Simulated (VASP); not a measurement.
Input:

Space group Fm-3m (No. 225); a = 6.020 Å, b = 6.020 Å, c = 6.020 Å, α = 90.00°, β = 90.00°, γ = 90.00°

```csv
atom,site,symmetry,x,y,z
Li,4a,m-3m,0.0000,0.0000,0.0000
I,4b,m-3m,0.5000,0.5000,0.5000
```
(The calculation used a cell of 2 atoms; values per cell refer to that cell.)

Calculation: PBE GGA, VASP's PBE PAW potentials (set 64) (plane waves; VASP). Settings: 600 eV cut-off, 8×8×8 Γ-centred mesh, Gaussian smearing of 0.050 eV, potentials Li_sv I.

Each relaxation starts from this cell; other phases were not tried.

Task: The cell is relaxed at 1 GPa. What happens?

Result: The volume per atom goes from 27.27 to 26.02 Å³ (-4.6 %), and the cell becomes a = 5.927 Å, b = 5.927 Å, c = 5.927 Å, α = 90.00°, β = 90.00°, γ = 90.00°, space group Fm-3m. The gap on the mesh goes from 4.26 to 4.38 eV.

Task: The cell is relaxed at 2 GPa. What happens?

Result: The volume per atom goes from 27.27 to 25.02 Å³ (-8.2 %), and the cell becomes a = 5.850 Å, b = 5.850 Å, c = 5.850 Å, α = 90.00°, β = 90.00°, γ = 90.00°, space group Fm-3m. The gap on the mesh goes from 4.26 to 4.38 eV.

Failed runs are left out, and for metals the shear rows, which the mesh's noise covers.

The compound is LiI in the rock salt structure. The cell was not relaxed at this level.
